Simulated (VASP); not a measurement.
OSZICAR of a VASP run on NSi64:

OSZICAR:
```
       N       E                     dE             d eps       ncg     rms          rms(c)
DAV:   1    -0.358079107633E+03   -0.35808E+03   -0.14205E-05   856   0.836E-03    0.319E-03
RMM:   2    -0.358079107370E+03    0.26290E-06   -0.19734E-06   411   0.275E-03    0.135E-03
RMM:   3    -0.358079107367E+03    0.28558E-08   -0.70126E-07   459   0.143E-03    0.916E-04
RMM:   4    -0.358079107386E+03   -0.18328E-07   -0.17444E-07   330   0.752E-04
   1 F= -.35807911E+03 E0= -.35807909E+03  d E =-.439822E-04  mag=     1.0000
```

Question: Which electronic solver shows in the log?

Answer: It is blocked Davidson (ALGO = Normal, or the opening steps of other solvers) and then RMM-DIIS (ALGO = Fast or VeryFast). The INCAR had ALGO = Fast.

Question: How was spin treated?

Answer: Collinear spin (ISPIN = 2): the summary line carries one mag value, 1.00 μB in the cell.

Question: Can the final energy be trusted as converged?

Answer: The run converged. It stopped with EDIFF = 1E-6, NELM = 100 (PBE GGA, plane waves, VASP's PBE PAW potentials (set 64)).  The cell is charged, with a uniform compensating background.  The supercell is sampled at Γ alone, which is coarse: total energies, pressure and levels can be off, energies of defects by several tenths of an eV.

The cell is a supercell with a defect, built from Si (diamond): N_i, charge +2. The total moment is imposed (NUPDOWN), so this need not be the lowest spin state.
